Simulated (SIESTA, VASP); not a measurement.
Given: the input of a run of SIESTA 5.4.2 on ZrB. 

ZrB.fdf

```
SystemName                      ZrB
SystemLabel                     ZrB
NumberOfSpecies                 2
NumberOfAtoms                   2
%block ChemicalSpeciesLabel
  1  40 Zr
  2   5 B
%endblock ChemicalSpeciesLabel

LatticeConstant                 1.0 Ang
%block LatticeVectors
     0.0000000000     2.3250000000     2.3250000000
     2.3250000000     0.0000000000     2.3250000000
     2.3250000000     2.3250000000     0.0000000000
%endblock LatticeVectors
AtomicCoordinatesFormat         Fractional
%block AtomicCoordinatesAndAtomicSpecies
     0.0000000000     0.0000000000     0.0000000000  1  Zr
     0.5000000000     0.5000000000     0.5000000000  2  B
%endblock AtomicCoordinatesAndAtomicSpecies

%block kgrid.MonkhorstPack
    8   0   0  0.0
    0   8   0  0.0
    0   0   8  0.0
%endblock kgrid.MonkhorstPack
XC.Functional                   GGA
XC.Authors                      PBEsol
PAO.BasisSize                   DZP
PAO.EnergyShift                 0.003 Ry
Mesh.Cutoff                     1200 Ry
OccupationFunction              FD
ElectronicTemperature           0.05 eV
MaxSCFIterations                120
SCF.MustConverge                false
SCF.Mixer.Method                Pulay
SCF.Mixer.Weight                0.25
SCF.Mixer.History               8
SCF.DM.Tolerance                5.0e-05
SCF.H.Tolerance                 1.0e-03 eV
WriteForces                     true
Charge.Mulliken                 end
MD.TypeOfRun                    Broyden
MD.Steps                        40
MD.MaxForceTol                  0.01 eV/Ang
MD.MaxDispl                     0.1 Ang
WriteCoorStep                   true
AtomCoorFormatOut               Fractional
MD.VariableCell                 true
MD.MaxStressTol                 0.05 GPa
%block PAO.Basis
  Zr 5
  n=4 0 2
    3.497 0.000
  n=5 0 2
    8.986 0.000
  n=4 1 2
    4.065 0.000
  n=5 1 1
    8.986
  n=4 2 2
    7.326 0.000
%endblock PAO.Basis
```

Potentials or basis: PseudoDojo 0.4 standard (PBEsol files), converted to PSML, two zetas on semicore shells, DZP (energy shift 0.003 Ry; two zetas on semicore shells).

Launch:

```bash
$ siesta ZrB.fdf > ZrB.out 2>&1
```

**Question.** What does the same run look like in VASP 6.6.1? Potentials or basis there: PBE PAW files B, Zr_sv, 600 eV.

**Answer.** As run (cutoffs and basis follow the program's own potentials, and thresholds, step limits or extra output files can differ):

The input INCAR:

```
  PREC = Accurate
  ENCUT = 600
  EDIFF = 1E-6
  ISMEAR = -1
  SIGMA = 0.05
  LREAL = False
  LASPH = True
  NELM = 60
  ALGO = Normal
  ISIF = 3
  LWAVE = False
  LCHARG = False
  GGA = PS
  IBRION = 2
  NSW = 40
  EDIFFG = -0.01
```

Contents of KPOINTS:

```
Automatic mesh
0
Gamma
  8 8 8
```

File POSCAR:

```
ZrB
1.0
    0.0000000000      2.3250000000      2.3250000000
    2.3250000000      0.0000000000      2.3250000000
    2.3250000000      2.3250000000      0.0000000000
Zr B
1 1
Direct
    0.0000000000      0.0000000000      0.0000000000
    0.5000000000      0.5000000000      0.5000000000
```

Potentials or basis: VASP PAW PBE potentials, release 64 (Zr_sv, B).

Run with:

```sh
$ cat potpaw_PBE.64/Zr_sv/POTCAR potpaw_PBE.64/B/POTCAR > POTCAR
$ mpirun -np 1 vasp_std > vasp.out
```

Both were run:

|  | SIESTA | VASP |
| --- | --- | --- |
| Relaxed volume | 14.43 Å³/atom | 14.39 Å³/atom |
| Relaxed cell | a = 3.443 Å, b = 3.443 Å, c = 3.443 Å, α = 60.00°, β = 60.00°, γ = 60.00° | a = 3.440 Å, b = 3.440 Å, c = 3.440 Å, α = 60.00°, β = 60.00°, γ = 60.00° |
| Space group after relaxing | Fm-3m (No. 225) | Fm-3m (No. 225) |
| Pressure after relaxing | 0.0 GPa | 0.1 GPa |

VASP's potentials were made for PBE.

Pressure is positive in compression.

Wall times: PBEsol cell relaxation in SIESTA, 7.7 min on one thread of Arm Neoverse V1. Each time covers all that its run computed. The hosts were shared with other jobs.
